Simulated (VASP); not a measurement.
# AsRu (Fm-3m) in VASP: notebook

The runs below take AsRu through single point, with PBE.

Program: VASP 6.6.1. These are calculated values, not measurements. Logs are shortened: lines on timing, memory, paths and dates and some standing lists are left out, and cuts for length are marked.

### Step 1. The cell of the first run

It takes space group Fm-3m (No. 225, cubic). Conventional cell: a = 5.302 Å, b = 5.302 Å, c = 5.302 Å, α = 90.00°, β = 90.00°, γ = 90.00°. Within 3.5 Å of Ru (site symmetry m-3m) lie 6 As at 2.65 Å. As (site symmetry m-3m) has 6 Ru at 2.65 Å within 3.5 Å.

### Step 2. Single point, PBE

INCAR

```
PREC     = Accurate       # precision mode
ENCUT    = 500            # plane-wave cutoff, eV
EDIFF    = 1E-6           # SCF threshold, eV
ISMEAR   = -1             # smearing method
SIGMA    = 0.1            # smearing width, eV
LREAL    = F              # projectors in reciprocal space
LASPH    = T              # aspherical terms in the spheres
NELM     = 120            # most SCF steps
ALGO     = Normal         # electronic algorithm
ISIF     = 2              # what is computed and relaxed
LWAVE    = F              # write WAVECAR
LCHARG   = T              # write CHGCAR
GGA      = PE             # functional
LELF     = T              # ELF
LVHAR    = T            
NBANDS   = 16             # bands
GGA_COMPAT= F
```

KPOINTS

```
Automatic mesh
0
Gamma
  6 6 6
```

POSCAR

```
AsRu
1.0
    0.0000000000      2.6509770000      2.6509770000
    2.6509770000      0.0000000000      2.6509770000
    2.6509770000      2.6509770000      0.0000000000
Ru As
1 1
Direct
    0.0000000000      0.0000000000      0.0000000000
    0.5000000000      0.5000000000      0.5000000000
```

Potentials or basis: VASP PAW PBE potentials, release 64 (Ru_pv, As).

On the command line:

```
$ cat potpaw_PBE.64/Ru_pv/POTCAR potpaw_PBE.64/As/POTCAR > POTCAR
$ mpirun -np 1 vasp_std > vasp.out
```

OUTCAR:

```text
PREC = Accurate
   ENCUT = 500
   EDIFF = 1E-6
   ISMEAR = -1
   LREAL = F
   LASPH = T
   NELM = 120
   ISIF = 2
   GGA = PE

 ion  position               nearest neighbor table
   1  0.000  0.000  0.000-   2 2.65   2 2.65   2 2.65   2 2.65   2 2.65   2 2.65
   2  0.500  0.500  0.500-   1 2.65   1 2.65   1 2.65   1 2.65   1 2.65   1 2.65

  LATTYP: Found a face centered cubic cell.
 ALAT       =     5.3019540000

  Lattice vectors:

 A1 = (   0.0000000000,   2.6509770000,   2.6509770000)
 A2 = (   2.6509770000,   0.0000000000,   2.6509770000)
 A3 = (   2.6509770000,   2.6509770000,   0.0000000000)

Analysis of symmetry for initial positions (statically):
=====================================================================
 Subroutine PRICEL returns:
 Original cell was already a primitive cell.

 Routine SETGRP: Setting up the symmetry group for a
 face centered cubic supercell.

 Subroutine GETGRP returns: Found 48 space group operations
 (whereof 48 operations were pure point group operations)
 out of a pool of 48 trial point group operations.

The static configuration has the point symmetry O_h .

Analysis of symmetry for dynamics (positions and initial velocities):
=====================================================================
 Subroutine PRICEL returns:
 Original cell was already a primitive cell.

 Routine SETGRP: Setting up the symmetry group for a
 face centered cubic supercell.

 Subroutine GETGRP returns: Found 48 space group operations
 (whereof 48 operations were pure point group operations)
 out of a pool of 48 trial point group operations.

The dynamic configuration has the point symmetry O_h .

 Subroutine INISYM returns: Found 48 space group operations
 (whereof 48 operations are pure point group operations),
 and found     1 'primitive' translations

----------------------------------------------------------------------------------------

                                     Primitive cell

  volume of cell :      37.2604

  direct lattice vectors                    reciprocal lattice vectors
     0.000000000  2.650977000  2.650977000    -0.188609709  0.188609709  0.188609709
     2.650977000  0.000000000  2.650977000     0.188609709 -0.188609709  0.188609709
     2.650977000  2.650977000  0.000000000     0.188609709  0.188609709 -0.188609709

  length of vectors
     3.749047627  3.749047627  3.749047627     0.326681598  0.326681598  0.326681598

  position of ions in fractional coordinates (direct lattice)
     0.000000000  0.000000000  0.000000000
     0.500000000  0.500000000  0.500000000

  ion indices of the primitive-cell ions
   primitive index   ion index
                 1           1
                 2           2

----------------------------------------------------------------------------------------

 KPOINTS: Automatic mesh

Automatic generation of k-mesh.
 Grid dimensions read from file:
 generate k-points for:    6    6    6

 Generating k-lattice:

  Cartesian coordinates                     Fractional coordinates (reciprocal lattice)
    -0.031434951  0.031434951  0.031434951     0.166666667  0.000000000  0.000000000
     0.031434951 -0.031434951  0.031434951     0.000000000  0.166666667  0.000000000
     0.031434951  0.031434951 -0.031434951     0.000000000  0.000000000  0.166666667

  Length of vectors
     0.054446933  0.054446933  0.054446933

  Shift w.r.t. Gamma in fractional coordinates (k-lattice)
     0.000000000  0.000000000  0.000000000

 Subroutine IBZKPT returns following result:
 ===========================================

 Found     16 irreducible k-points:

 Following reciprocal coordinates:
            Coordinates               Weight
  0.000000  0.000000  0.000000      1.000000
  0.166667  0.000000  0.000000      8.000000
  0.333333  0.000000  0.000000      8.000000
  0.500000  0.000000  0.000000      4.000000
  0.166667  0.166667  0.000000      6.000000
  0.333333  0.166667  0.000000     24.000000
[... 8 lines left out ...]
 -0.333333  0.333333  0.166667     24.000000
 -0.333333  0.500000  0.166667     12.000000
   k-points           NKPTS =     16   k-points in BZ     NKDIM =     16   number of bands    NBANDS=     16
   number of dos      NEDOS =    301   number of ions     NIONS =      2
   total plane-waves  NPLWV =  21952
   dimension x,y,z NGX =    28 NGY =   28 NGZ =   28
   dimension x,y,z NGXF=    56 NGYF=   56 NGZF=   56
   ions per type =               1   1
   NGX,Y,Z   is equivalent  to a cutoff of  12.42, 12.42, 12.42 a.u.
   NGXF,Y,Z  is equivalent  to a cutoff of  24.83, 24.83, 24.83 a.u.
 SYSTEM =  unknown system
   PREC   = accura    normal or accurate (medium, high low for compatibility)
   ISTART =      0    job   : 0-new  1-cont  2-samecut
   ICHARG =      2    charge: 1-file 2-atom 10-const
   ISPIN  =      1    spin polarized calculation?
   LNONCOLLINEAR =      F non collinear calculations
   LSORBIT =      F    spin-orbit coupling
   LASPH  =      T    aspherical Exc in radial PAW
   ENCUT  =  500.0 eV  36.75 Ry    6.06 a.u.   6.84  6.84  6.84*2*pi/ulx,y,z
   NELM   =    120;   NELMIN=  2; NELMDL= -5     # of ELM steps
   EDIFF  = 0.1E-05   stopping-criterion for ELM
   LREAL  =      F    real-space projection
   EDIFFG = 0.1E-04   stopping-criterion for IOM
   NSW    =      0    number of steps for IOM
   IBRION =     -1    ionic relax: 0-MD 1-quasi-New 2-CG
   NFREE  =      0    steps in history (QN), initial steepest desc. (CG)
   ISIF   =      2    stress and relaxation
   ISYM   =      2    0-nonsym 1-usesym 2-fastsym
   POTIM  = 0.5000    time-step for ionic-motion
   TEBEG  =    0.0;   TEEND  =   0.0 temperature during run
   PSTRESS=    0.0 pullay stress
   NELECT =      19.0000    total number of electrons
   NUPDOWN=      -1.0000    fix difference up-down
   EMIN   =  10.00;   EMAX   =-10.00  energy-range for DOS
   EFERMI =   0.00;   METHOD = LEGACY
   ISMEAR =    -1;   SIGMA  =   0.10  broadening in eV -4-tet -1-fermi 0-gaus
   EFERMI_NEDOS =   21; number of points for ismear=-14 and -15
   IALGO  =     38    algorithm
   IMIX   =      4    mixing-type and parameters
     AMIX     =   0.40;   BMIX     =  1.00
     AMIX_MAG =   1.60;   BMIX_MAG =  1.00
  volume/ion in A,a.u.               =      18.63       125.72
  Fermi-wavevector in a.u.,A,eV,Ry     =   1.307907  2.471585 23.274395  1.710620
  Thomas-Fermi vector in A             =   2.438610
   LORBIT       =      0    0 simple, 1 ext, 2 COOP (PROOUT), +10 PAW based schemes
   GGA     = PE    functional components
   LHFCALC =     F    Hartree Fock is set to
   AEXX    =    0.0000 exact exchange contribution
   IVDW    =     0    specifies the selected vdW correction
   LEPSILON=     F    determine dielectric tensor
   LRPA    =     F    only Hartree local field effects (RPA)
 non-spin polarized calculation
  energy-cutoff  :      500.00
  volume of cell :       37.26
 maximum number of plane-waves:       960
   NGX = 13   NGY = 13   NGZ = 13

 number of electron      19.0000005 magnetization

 Free energy of the ion-electron system (eV)
  ---------------------------------------------------
  ext. energy  EPLUGINS =         0.00000000
  ---------------------------------------------------
  free energy    TOTEN  =       -13.03617424 eV

  energy without entropy =      -12.93456615  energy(sigma->0) =      -12.98537020

 E-fermi :   7.2078     XC(G=0): -11.3847

 val. band max:        7.1642144150   @ k =   0.5000   0.1667   0.0000
 cond. band min:       7.2161455294   @ k =  -0.3333   0.1667   0.0000
 fundamental gap:      0.0519311144
 Fermi energy:         7.2078008023

 k-point     1 :       0.0000    0.0000    0.0000
  band No.  band energies     occupation
      1     -34.9630      2.00000
      2     -34.9630      2.00000
      3     -34.9630      2.00000
      4      -5.4526      2.00000
      5       5.4229      2.00000
      6       5.4229      2.00000
[... 8 lines left out ...]
     15      19.0007      0.00000
     16      19.0007      0.00000

 k-point     2 :       0.1667    0.0000    0.0000
  band No.  band energies     occupation
      1     -34.9707      2.00000
      2     -34.9637      2.00000
      3     -34.9637      2.00000
      4      -5.0955      2.00000
      5       4.5029      2.00000
      6       4.6776      2.00000
[... 8 lines left out ...]
     15      17.9875      0.00000
     16      17.9875      0.00000

 k-point     3 :       0.3333    0.0000    0.0000
  band No.  band energies     occupation
      1     -34.9862      2.00000
      2     -34.9652      2.00000
      3     -34.9652      2.00000
      4      -4.1857      2.00000
      5       2.3537      2.00000
      6       3.7262      2.00000
[... 8 lines left out ...]
     15      15.6550      0.00000
     16      18.3376      0.00000

 k-point     4 :       0.5000    0.0000    0.0000
  band No.  band energies     occupation
      1     -34.9939      2.00000
      2     -34.9660      2.00000
      3     -34.9660      2.00000
      4      -3.5299      2.00000
      5       1.1841      2.00000
      6       3.3802      2.00000
[... 8 lines left out ...]
     15      14.3507      0.00000
     16      19.2757      0.00000

 k-point     5 :       0.1667    0.1667    0.0000
  band No.  band energies     occupation
      1     -34.9697      2.00000
      2     -34.9658      2.00000
      3     -34.9658      2.00000
      4      -5.0005      2.00000
      5       3.7832      2.00000
      6       5.1367      2.00000
[... 8 lines left out ...]
     15      16.5866      0.00000
     16      18.0189      0.00000

 k-point     6 :       0.3333    0.1667    0.0000
  band No.  band energies     occupation
      1     -34.9812      2.00000
      2     -34.9681      2.00000
      3     -34.9676      2.00000
      4      -4.3428      2.00000
      5       2.7222      2.00000
      6       4.0603      2.00000
[... 8 lines left out ...]
     15      16.9488      0.00000
     16      17.4112      0.00000

 k-point     7 :       0.5000    0.1667    0.0000
  band No.  band energies     occupation
      1     -34.9905      2.00000
      2     -34.9706      2.00000
      3     -34.9681      2.00000
      4      -3.6107      2.00000
      5       1.7265      2.00000
      6       3.3527      2.00000
[... 8 lines left out ...]
     15      16.4299      0.00000
     16      18.1989      0.00000

 k-point     8 :      -0.3333    0.1667    0.0000
  band No.  band energies     occupation
      1     -34.9881      2.00000
      2     -34.9721      2.00000
      3     -34.9660      2.00000
      4      -3.7693      2.00000
      5       1.9229      2.00000
      6       3.5139      2.00000
[... 8 lines left out ...]
     15      15.6738      0.00000
     16      18.1888      0.00000

 k-point     9 :      -0.1667    0.1667    0.0000
  band No.  band energies     occupation
      1     -34.9778      2.00000
      2     -34.9690      2.00000
      3     -34.9638      2.00000
      4      -4.5747      2.00000
      5       3.2456      2.00000
      6       3.9277      2.00000
[... 8 lines left out ...]
     15      16.7351      0.00000
     16      16.9749      0.00000

 k-point    10 :       0.3333    0.3333    0.0000
  band No.  band energies     occupation
      1     -34.9834      2.00000
      2     -34.9716      2.00000
      3     -34.9716      2.00000
      4      -4.1277      2.00000
      5       2.5504      2.00000
      6       4.6241      2.00000
[... 8 lines left out ...]
     15      19.0938      0.00000
     16      19.0939      0.00000

 k-point    11 :       0.5000    0.3333    0.0000
  band No.  band energies     occupation
      1     -34.9877      2.00000
      2     -34.9761      2.00000
      3     -34.9724      2.00000
      4      -3.7362      2.00000
      5       2.6539      2.00000
      6       3.7520      2.00000
[... 8 lines left out ...]
     15      18.3898      0.00000
     16      19.5454      0.00000

 k-point    12 :      -0.3333    0.3333    0.0000
  band No.  band energies     occupation
      1     -34.9835      2.00000
      2     -34.9828      2.00000
      3     -34.9696      2.00000
      4      -3.5322      2.00000
      5       2.3782      2.00000
      6       3.1827      2.00000
[... 8 lines left out ...]
     15      17.1005      0.00000
     16      18.4003      0.00000

 k-point    13 :       0.5000    0.5000    0.0000
  band No.  band energies     occupation
      1     -34.9905      2.00000
      2     -34.9746      2.00000
      3     -34.9746      2.00000
      4      -3.7860      2.00000
      5       2.8557      2.00000
      6       4.3918      2.00000
[... 8 lines left out ...]
     15      19.2799      0.00000
     16      20.4029      0.00000

 k-point    14 :       0.5000    0.3333    0.1667
  band No.  band energies     occupation
      1     -34.9852      2.00000
      2     -34.9754      2.00000
      3     -34.9691      2.00000
      4      -3.8254      2.00000
      5       2.3490      2.00000
      6       3.7928      2.00000
[... 8 lines left out ...]
     15      15.8791      0.00000
     16      19.2791      0.00000

 k-point    15 :      -0.3333    0.3333    0.1667
  band No.  band energies     occupation
      1     -34.9866      2.00000
      2     -34.9784      2.00000
      3     -34.9709      2.00000
      4      -3.5320      2.00000
      5       2.3421      2.00000
      6       3.3065      2.00000
[... 8 lines left out ...]
     15      17.2557      0.00000
     16      17.7629      0.00000

 k-point    16 :      -0.3333    0.5000    0.1667
  band No.  band energies     occupation
      1     -34.9865      2.00000
      2     -34.9785      2.00000
      3     -34.9743      2.00000
      4      -3.6002      2.00000
      5       3.0220      2.00000
      6       3.6457      2.00000
[... 8 lines left out ...]
     15      17.8886      0.00000
     16      18.5435      0.00000

------------------------ aborting loop because EDIFF is reached ----------------------------------------

  FORCE on cell =-STRESS in cart. coord.  units (eV):
  Direction    XX          YY          ZZ          XY          YZ          ZX
  --------------------------------------------------------------------------------------
  -------------------------------------------------------------------------------------
  Total       -3.5938750     -3.5938750     -3.5938750     -0.0000000     -0.0000000      0.0000000
  in kB     -154.5345809   -154.5345809   -154.5345809     -0.0000000     -0.0000000      0.0000000
  external PRESSURE =    -154.5345809 kB  Pullay stress =       0.0000000 kB

 VOLUME and BASIS-vectors are now :
 -----------------------------------------------------------------------------
  energy-cutoff  :      500.00
  volume of cell :       37.26
      direct lattice vectors                 reciprocal lattice vectors
     0.000000000  2.650977000  2.650977000    -0.188609709  0.188609709  0.188609709
     2.650977000  0.000000000  2.650977000     0.188609709 -0.188609709  0.188609709
     2.650977000  2.650977000  0.000000000     0.188609709  0.188609709 -0.188609709

 POSITION                                       TOTAL-FORCE (eV/Angst)
 -----------------------------------------------------------------------------------
      0.00000      0.00000      0.00000        -0.000000      0.000000     -0.000000
      2.65098      2.65098      2.65098         0.000000      0.000000      0.000000
 -----------------------------------------------------------------------------------
    total drift:                               -0.000000      0.000000      0.000000

  FREE ENERGIE OF THE ION-ELECTRON SYSTEM (eV)
  ---------------------------------------------------
  free  energy   TOTEN  =       -13.0361742419 eV

  energy  without entropy=      -12.9345661508  energy(sigma->0) =      -12.98537020
```

It used 11 s of CPU time on 1 thread of Intel Xeon 8481C (shared host).

Results:

```yaml
Free_energy: -13.0362 eV
Pressure: -15.5 GPa
Band_gap_on_the_k_mesh: zero (an odd number of electrons rules out a gap without spin polarisation)
```

Levels at points of the mesh, in eV from the Fermi level:
| k point | band 6 | band 7 | band 8 | band 9 | band 10 | band 11 | band 12 | band 13 |
| --- | --- | --- | --- | --- | --- | --- | --- | --- |
| (0.00, 0.00, 0.00) | -1.78 | -1.78 | -1.65 | -1.65 | 0.65 | 0.65 | 0.65 | 4.88 |
| (0.50, 0.00, 0.00) | -3.83 | -3.83 | -0.68 | -0.68 | 0.06 | 4.29 | 4.82 | 4.82 |
| (0.50, 0.50, 0.00) | -2.82 | -1.42 | -1.42 | -1.13 | -0.33 | -0.33 | 0.68 | 3.11 |

Caveat: the cell stands under tension; an odd number of electrons without spin polarisation forces a metal; a magnetic or distorted state may lie lower.

(Part 1 of 2 ends here.)

The gap in the log of VASP goes by the Fermi energy; the results here count the filled bands.